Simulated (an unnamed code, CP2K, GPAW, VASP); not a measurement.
**One structure in several programs: V3Re (P1, 4 atoms in the cell)**

Self-consistent single point.

```xyz
4
Lattice="0.0000 3.0015 3.0015 3.0015 0.0000 3.0015 3.0015 3.0015 0.0000" Properties=species:S:1:pos:R:3 pbc="T T T"
V      4.4913     4.5484     4.5521
V      1.4942     1.5248     1.5139
V     -0.0297    -0.0591    -0.0612
Re     3.0486     2.9902     2.9996
```

Shared settings, as the unnamed code writes them: kpoints.mp_grid.grid = 5 5 5; scf.occupations.method = gaussian; scf.occupations.width = 0.1 eV. Potentials and cutoffs stand in the table.

| code | model | pressure (GPa) | largest force (eV/Å) | cutoff |
|---|---|---|---|---|
| unnamed code | PBEsol, PAW files made with PBE | -4.37 | 1.225 | default |
| CP2K | PBEsol, GPW, DZVP-MOLOPT-SR-GTH basis, GTH-PBE potentials (GTH_POTENTIALS) | -4.44 | 1.254 | grid 600 Ry |
| GPAW | PBEsol, GPAW PAW datasets PBEsol (made by gpaw-setup) | -2.97 | 1.257 | 800 eV |
| VASP | PBEsol, VASP's PBE PAW potentials (set 64) | -4.94 | 1.228 | 300 eV |

Size of the force on each atom (eV/Å): Sizes of forces hide their directions.

```json
[
 {"code": "CP2K", "V1": "1.186", "V2": "0.599", "V3": "1.254", "Re4": "0.980"},
 {"code": "GPAW", "V1": "1.181", "V2": "0.594", "V3": "1.257", "Re4": "0.965"},
 {"code": "VASP", "V1": "1.159", "V2": "0.580", "V3": "1.228", "Re4": "0.946"}
]
```

On the unnamed code's run: spin-orbit coupling is off. Spin polarisation is off.

The spread over the programs that give each value: pressure within 1.97 GPa.

CP2K uses small atom-centred bases, whose incompleteness enters pressures, forces and empty levels differently from a plane-wave cutoff. The unnamed code's pressure is given at a fixed set of plane waves, as the other plane-wave codes print theirs; with its correction for the finite basis it is -4.27 GPa. In the pressure, GPAW lies more than 1 GPa from the median of the plane-wave programs.

VASP's run is marked for a possible Pulay error in its stress at this cutoff; no cutoff test was made.

The starting cell comes from a database of computed structures (which also holds hypothetical and non-ambient phases and stackings), without a prior relaxation at this level. Its atoms were displaced at random from the sites of space group no. 225.

Left out of this page: SIESTA (not drawn, or without a comparable value).

Keys are those of the unnamed code.
